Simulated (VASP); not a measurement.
# LaS (Pm-3m) in VASP: a series of runs

Runs on LaS. Level: PBEsol. Tasks: single point.

All numbers are computed with VASP 6.6.1; they aren't measurements. Logs are shortened: lines on timing, memory, paths and dates and some standing lists are left out, and cuts for length are marked.

### 1 The crystal as given

The structure is cubic, space group Pm-3m (No. 221). The conventional cell has a = 3.519 Å, b = 3.519 Å, c = 3.519 Å, α = 90.00°, β = 90.00°, γ = 90.00°. La (site symmetry m-3m) has 8 S at 3.05 Å as nearest neighbours. Around S (site symmetry m-3m) lie 8 La at 3.05 Å.

The cell was built by a generator and needn't be a form met in nature.

### 2 Single point, PBEsol

INCAR

```
PREC = Accurate
ENCUT = 520
EDIFF = 1E-7
ISMEAR = 0
SIGMA = 0.05
LREAL = False
LASPH = True
NELM = 60
ALGO = Normal
ISIF = 2
LWAVE = False
LCHARG = False
GGA = PS
NBANDS = 16
```

KPOINTS

```
Automatic mesh
0
Gamma
  12 12 12
```

POSCAR

```
LaS
1.0
    3.5185719682      0.0000000000      0.0000000000
    0.0000000000      3.5185719682      0.0000000000
    0.0000000000      0.0000000000      3.5185719682
La S
1 1
Direct
    0.0000000000      0.0000000000      0.0000000000
    0.5000000000      0.5000000000      0.5000000000
```

Potentials or basis: VASP PAW PBE potentials, release 64 (La, S).

On the command line:

```bash
cat potpaw_PBE.64/La/POTCAR potpaw_PBE.64/S/POTCAR > POTCAR
mpirun -np 1 vasp_std > vasp.out
```

OUTCAR:

```text
PREC = Accurate
   ENCUT = 520
   EDIFF = 1E-7
   ISMEAR = 0
   LREAL = False
   LASPH = True
   NELM = 60
   ISIF = 2
   GGA = PS

 ion  position               nearest neighbor table
   1  0.000  0.000  0.000-   2 3.05   2 3.05   2 3.05   2 3.05   2 3.05   2 3.05   2 3.05   2 3.05

   2  0.500  0.500  0.500-   1 3.05   1 3.05   1 3.05   1 3.05   1 3.05   1 3.05   1 3.05   1 3.05

  LATTYP: Found a simple cubic cell.
 ALAT       =     3.5185719682

  Lattice vectors:

 A1 = (   3.5185719682,   0.0000000000,   0.0000000000)
 A2 = (   0.0000000000,   3.5185719682,   0.0000000000)
 A3 = (   0.0000000000,   0.0000000000,   3.5185719682)

Analysis of symmetry for initial positions (statically):
=====================================================================
 Subroutine PRICEL returns:
 Original cell was already a primitive cell.

 Routine SETGRP: Setting up the symmetry group for a
 simple cubic supercell.

 Subroutine GETGRP returns: Found 48 space group operations
 (whereof 48 operations were pure point group operations)
 out of a pool of 48 trial point group operations.

The static configuration has the point symmetry O_h .

Analysis of symmetry for dynamics (positions and initial velocities):
=====================================================================
 Subroutine PRICEL returns:
 Original cell was already a primitive cell.

 Routine SETGRP: Setting up the symmetry group for a
 simple cubic supercell.

 Subroutine GETGRP returns: Found 48 space group operations
 (whereof 48 operations were pure point group operations)
 out of a pool of 48 trial point group operations.

The dynamic configuration has the point symmetry O_h .

 Subroutine INISYM returns: Found 48 space group operations
 (whereof 48 operations are pure point group operations),
 and found     1 'primitive' translations

----------------------------------------------------------------------------------------

                                     Primitive cell

  volume of cell :      43.5611

  direct lattice vectors                    reciprocal lattice vectors
     3.518571968  0.000000000  0.000000000     0.284206209  0.000000000  0.000000000
     0.000000000  3.518571968  0.000000000     0.000000000  0.284206209  0.000000000
     0.000000000  0.000000000  3.518571968     0.000000000  0.000000000  0.284206209

  length of vectors
     3.518571968  3.518571968  3.518571968     0.284206209  0.284206209  0.284206209

  position of ions in fractional coordinates (direct lattice)
[... 81 lines left out ...]
   EDIFFG = 0.1E-05   stopping-criterion for IOM
   NSW    =      0    number of steps for IOM
   IBRION =     -1    ionic relax: 0-MD 1-quasi-New 2-CG
   NFREE  =      0    steps in history (QN), initial steepest desc. (CG)
   ISIF   =      2    stress and relaxation
   ISYM   =      2    0-nonsym 1-usesym 2-fastsym
   POTIM  = 0.5000    time-step for ionic-motion
   TEBEG  =    0.0;   TEEND  =   0.0 temperature during run
   PSTRESS=    0.0 pullay stress
   NELECT =      17.0000    total number of electrons
   NUPDOWN=      -1.0000    fix difference up-down
   EMIN   =  10.00;   EMAX   =-10.00  energy-range for DOS
   EFERMI =   0.00;   METHOD = LEGACY
   ISMEAR =     0;   SIGMA  =   0.05  broadening in eV -4-tet -1-fermi 0-gaus
   EFERMI_NEDOS =   21; number of points for ismear=-14 and -15
   IALGO  =     38    algorithm
   IMIX   =      4    mixing-type and parameters
     AMIX     =   0.40;   BMIX     =  1.00
     AMIX_MAG =   1.60;   BMIX_MAG =  1.00
  volume/ion in A,a.u.               =      21.78       146.98
  Fermi-wavevector in a.u.,A,eV,Ry     =   1.196349  2.260773 19.473364  1.431252
  Thomas-Fermi vector in A             =   2.332292
   LORBIT       =      0    0 simple, 1 ext, 2 COOP (PROOUT), +10 PAW based schemes
   GGA     = PS    functional components
   LHFCALC =     F    Hartree Fock is set to
   AEXX    =    0.0000 exact exchange contribution
   IVDW    =     0    specifies the selected vdW correction
   LEPSILON=     F    determine dielectric tensor
   LRPA    =     F    only Hartree local field effects (RPA)
 non-spin polarized calculation
 Gauss-broadening in eV      SIGMA  =   0.05
  energy-cutoff  :      520.00
  volume of cell :       43.56
 maximum number of plane-waves:      1208
 NGX is ok and might be reduce to    28
   NGX = 13   NGY = 13   NGZ = 13

 number of electron      16.9999999 magnetization

 Free energy of the ion-electron system (eV)
  ---------------------------------------------------
  ext. energy  EPLUGINS =         0.00000000
  ---------------------------------------------------
  free energy    TOTEN  =       -13.64135778 eV

  energy without entropy =      -13.63870974  energy(sigma->0) =      -13.64003376

 E-fermi :  10.3580     XC(G=0): -10.9859

 val. band max:       10.3544706675   @ k =   0.2500   0.2500   0.0833
 cond. band min:      10.3623602833   @ k =   0.3333   0.2500   0.0000
 fundamental gap:      0.0078896158
 Fermi energy:        10.3579782509

 k-point     1 :       0.0000    0.0000    0.0000
  band No.  band energies     occupation
      1     -22.7272      2.00000
      2      -5.9085      2.00000
      3      -5.9085      2.00000
      4      -5.9085      2.00000
      5      -3.7234      2.00000
      6       7.9133      2.00000
[... 433 lines left out ...]
      3      -6.8270      2.00000
      4      -5.6242      2.00000
      5      -2.7477      2.00000
      6       5.6515      2.00000
[... 8 lines left out ...]
     15      12.4416      0.00000
     16      12.7269      0.00000

 [... further k-points ...]

------------------------ aborting loop because EDIFF is reached ----------------------------------------

  FORCE on cell =-STRESS in cart. coord.  units (eV):
  Direction    XX          YY          ZZ          XY          YZ          ZX
  --------------------------------------------------------------------------------------
  -------------------------------------------------------------------------------------
  Total       -0.0077058     -0.0077058     -0.0077058      0.0000000     -0.0000000     -0.0000000
  in kB       -0.2834186     -0.2834186     -0.2834186      0.0000000     -0.0000000     -0.0000000
  external PRESSURE =      -0.2834186 kB  Pullay stress =       0.0000000 kB

 VOLUME and BASIS-vectors are now :
 -----------------------------------------------------------------------------
  energy-cutoff  :      520.00
  volume of cell :       43.56
      direct lattice vectors                 reciprocal lattice vectors
     3.518571968  0.000000000  0.000000000     0.284206209  0.000000000  0.000000000
     0.000000000  3.518571968  0.000000000     0.000000000  0.284206209  0.000000000
     0.000000000  0.000000000  3.518571968     0.000000000  0.000000000  0.284206209

 POSITION                                       TOTAL-FORCE (eV/Angst)
 -----------------------------------------------------------------------------------
      0.00000      0.00000      0.00000         0.000000      0.000000      0.000000
      1.75929      1.75929      1.75929         0.000000      0.000000      0.000000
 -----------------------------------------------------------------------------------
    total drift:                               -0.000000      0.000000      0.000000

  FREE ENERGIE OF THE ION-ELECTRON SYSTEM (eV)
  ---------------------------------------------------
  free  energy   TOTEN  =       -13.6413577825 eV

  energy  without entropy=      -13.6387097442  energy(sigma->0) =      -13.64003376
```

stdout:

```text
POSCAR found type information on POSCAR LaS
 POSCAR found :  2 types and       2 ions
 scaLAPACK will be used
 -----------------------------------------------------------------------------
|                                                                             |
|                                                                             |
|     You enforced a specific xc type in the INCAR file but a different       |
|     I HOPE YOU KNOW WHAT YOU ARE DOING!                                     |
|                                                                             |
 -----------------------------------------------------------------------------

 LDA part: xc-table for (Slater+PW92), standard interpolation
 POSCAR, INCAR and KPOINTS ok, starting setup
 FFT: planning ... GRIDC
 FFT: planning ... GRID_SOFT
 FFT: planning ... GRID
 WAVECAR not read
 entering main loop
```

It took 52 s on 1 thread of AMD EPYC 7R13 (Zen 3), shared host; peak memory 0.19 GiB.

Results:

| Quantity | Value |
| --- | --- |
| Free energy | -13.6414 eV |
| Pressure | 0.0 GPa |
| Band gap on the k mesh | none (metal or under the smearing width) |

Levels at points of the mesh, in eV from the Fermi level:
| k point | band 6 | band 7 | band 8 | band 9 | band 10 | band 11 |
| --- | --- | --- | --- | --- | --- | --- |
| (0.00, 0.00, 0.00) | -2.44 | -2.44 | -2.44 | -1.85 | -1.85 | 1.80 |
| (0.50, 0.00, 0.00) | -6.13 | -3.38 | -3.38 | -0.59 | 0.90 | 1.65 |
| (0.50, 0.50, 0.00) | -4.04 | -4.04 | -2.47 | -0.69 | 1.19 | 1.63 |
| (0.50, 0.50, 0.50) | -6.19 | -6.19 | -6.19 | 1.88 | 1.88 | 1.88 |

Caveat: the PAW data sets were made with another functional, which shifts forces and pressure a little. The run has no spin-orbit coupling, so splittings on La are missing.

### 3 Single point, PBEsol

This run uses another cell than the first one, of 22.65 Å³/atom, 1.040 times its volume.

INCAR

```
  PREC = Accurate
  ENCUT = 520
  EDIFF = 1E-6
  ISMEAR = 0
  SIGMA = 0.05
  LREAL = F
  LASPH = T
  NELM = 100
  ALGO = Normal
  ISIF = 2
  LWAVE = F
  LCHARG = F
  GGA = PS
  NBANDS = 16
```

KPOINTS is that of step 2.

POSCAR

```
LaS
1.0
    3.5648742776      0.0000000000      0.0000000000
    0.0000000000      3.5648742776      0.0000000000
    0.0000000000      0.0000000000      3.5648742776
La S
1 1
Direct
    0.0000000000      0.0000000000      0.0000000000
    0.5000000000      0.5000000000      0.5000000000
```

Potentials or basis: VASP PAW PBE potentials, release 64 (La, S).

On the command line:

```bash
cat potpaw_PBE.64/La/POTCAR potpaw_PBE.64/S/POTCAR > POTCAR
mpirun -np 1 vasp_std > vasp.out
```

Run time: 44 s. Hardware: 1 thread of AMD EPYC 7R13 (Zen 3), shared host; peak memory 0.19 GiB.

The run converged. Its results:

```yaml
Free_energy: -13.6236 eV
Pressure: -3.2 GPa
Band_gap_on_the_k_mesh: none (metal or under the smearing width)
```

Levels at points of the mesh, in eV from the Fermi level:
| k point | band 4 | band 5 | band 6 | band 7 | band 8 | band 9 | band 10 | band 11 | band 12 | band 13 |
| --- | --- | --- | --- | --- | --- | --- | --- | --- | --- | --- |
| (0.00, 0.00, 0.00) | -16.37 | -13.95 | -2.45 | -2.45 | -2.45 | -1.73 | -1.73 | 1.69 | 1.69 | 1.69 |
| (0.50, 0.00, 0.00) | -16.21 | -12.42 | -5.99 | -3.29 | -3.29 | -0.54 | 0.90 | 1.55 | 1.70 | 1.70 |
| (0.50, 0.50, 0.00) | -16.08 | -13.34 | -4.02 | -4.02 | -2.43 | -0.68 | 1.10 | 1.62 | 1.62 | 1.64 |
| (0.50, 0.50, 0.50) | -17.18 | -12.69 | -5.98 | -5.98 | -5.98 | 1.76 | 1.76 | 1.76 | 2.04 | 2.08 |

Caveat: the PAW data sets were made with another functional, which shifts forces and pressure a little.

(Continued in part 2 of 3.)
